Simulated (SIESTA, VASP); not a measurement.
VASP ran on this input.

File POSCAR:
```
CdI2
1
    2.1200000000    -3.6719480000     0.0000000000
    2.1200000000     3.6719480000     0.0000000000
    0.0000000000     0.0000000000     6.8600000000
Cd I
1 2
Direct
  0.0000000000   0.0000000000   0.0000000000
  0.3333330000   0.6666670000   0.2490000000
  0.6666670000   0.3333330000   0.7510000000
```

**INCAR**
```
SYSTEM = CdI2
PREC = Accurate
ENCUT = 300
EDIFF = 1E-6
NELM = 100
ALGO = Normal
LREAL = .FALSE.
LASPH = .TRUE.
ISMEAR = -1
SIGMA = 0.05
GGA = PE
LMAXMIX = 4
LWAVE = .FALSE.
LCHARG = .FALSE.
ISIF = 2
LSORBIT = .TRUE.
LNONCOLLINEAR = .TRUE.
MAGMOM = 0.0 0.0 0.0 0.0 0.0 0.0 0.0 0.0 0.0
GGA_COMPAT = .FALSE.
LORBIT = 11
```

KPOINTS:
```
Automatic mesh
0
Gamma
 6 6 3
0 0 0
```

POTCAR, in this order: Cd I (PBE.64 set). Program: vasp_ncl.

Question: Translate it to SIESTA.

Answer: One input that does it (GGA PBE with spin-orbit coupling, numerical atomic orbitals DZP, PseudoDojo PBE fully relativistic norm-conserving potentials (rewritten from UPF to PSML)):
```
# files in the folder: Cd.psml I.psml (PseudoDojo PBE fully relativistic)
SystemName  CdI2
SystemLabel siesta

NumberOfAtoms                3
NumberOfSpecies              2
%block ChemicalSpeciesLabel
  1 48 Cd
  2 53 I
%endblock ChemicalSpeciesLabel
LatticeConstant              1.0 Ang
%block LatticeVectors
     2.120000000   -3.671947710    0.000000000
     2.120000000    3.671947710    0.000000000
     0.000000000    0.000000000    6.860000000
%endblock LatticeVectors
AtomicCoordinatesFormat      Ang
%block AtomicCoordinatesAndAtomicSpecies
     0.000000000    0.000000000    0.000000000  1
     2.120000000    1.223982594    1.708140000  2
     2.120000000   -1.223982594    5.151860000  2
%endblock AtomicCoordinatesAndAtomicSpecies

XC.functional                GGA
XC.authors                   PBE
PAO.BasisSize                DZP
PAO.EnergyShift              0.01 Ry
MeshCutoff                   400 Ry
%block kgrid.MonkhorstPack
    6   0   0  0.0
    0   6   0  0.0
    0   0   3  0.0
%endblock kgrid.MonkhorstPack
OccupationFunction           FD
ElectronicTemperature        580.23 K
Spin                         spin-orbit
%block DM.InitSpin
  1 0.00 0.00 0.00
  2 0.00 0.00 0.00
  3 0.00 0.00 0.00
%endblock DM.InitSpin

MaxSCFIterations             150
SCF.Mixer.Method             Pulay
SCF.Mixer.Weight             0.2
SCF.Mixer.History            6
SCF.DM.Tolerance             1.0E-05
Diag.ParallelOverK           true
WriteForces                  true
```
Both are inputs of real runs that ended normally. What can't carry over is the choice of potentials or basis and its cut-off, and each code's defaults.

The structure is a typed CdI2 crystal (P-3m1). The cell was not relaxed at this level, and it may have been scaled.
